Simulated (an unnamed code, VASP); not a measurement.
# Two plane-wave programs on Pd9C8 (an interface model)

```
Pd C
1.0
     4.91738    0.00000    0.00000
    -2.45869    4.25857    0.00000
     0.00000    0.00000   21.67424
Pd C
9 8
Direct
  0.33333 0.66667 0.32296
  0.00000 0.00000 0.32296
  0.66667 0.33333 0.32296
  0.32728 0.32728 0.42224
  0.00605 0.66667 0.42224
  0.66667 0.00605 0.42224
  0.33333 0.00000 0.52548
  0.00000 0.33333 0.52548
  0.66667 0.66667 0.51791
  0.83280 0.99907 0.63643
  0.83294 0.50053 0.63643
  0.33333 0.00000 0.63427
  0.33426 0.50040 0.63643
  0.99907 0.83280 0.63643
  0.00000 0.33333 0.63427
  0.50053 0.83294 0.63643
  0.50040 0.33426 0.63643
```

Alike in both runs: functional PBEsol; k mesh 9 × 9 × 1; occupations methfessel-paxton of order 1, width 0.1 eV; no spin polarisation.

The unnamed code relaxed the structure, and its values are those at the end. VASP's run is a single point on that final structure, the one shown.

|  | VASP | unnamed code |
| --- | --- | --- |
| version | VASP 6.6.1 | unnamed code |
| potentials or method | VASP PAW PBE potentials, release 64 (Pd, C) | scalar-relativistic, plane waves, PAW |
| plane-wave cutoff (eV) | 520 | 420 |
| valence electrons in the cell | 122 | 194 |

```csv
,VASP,unnamed code,unnamed code less VASP
gap on the k mesh at the Fermi level (eV),none,none,-
rms of the force components (eV/Å),0.005,0.004,-0.0013
```

A gap of «none» marks a metal or a gap that the smearing closes. The functional is the same, so the differences come from potentials, cutoffs and numerics. The two sets of potentials don't hold the same shells in valence. The unnamed code warned: «pseudo_functional_mismatch».

Caveats: the PAW data sets were made with another functional, which shifts forces and pressure a little (VASP).

Cost of the runs:

- unnamed code: 104 s of wall time on 4 threads of an AMD EPYC 7R43 (Zen 3), started by `dft run input.yaml --threads 4 --pin off --max-ram 10240MiB --backend cpu --events-out ev --progress --plain --runs-dir out`.

Each time is that of a single run on a host shared with other jobs, which can slow it. The unnamed code's time covers its whole relaxation, of 5 steps. The unnamed code was a development build.
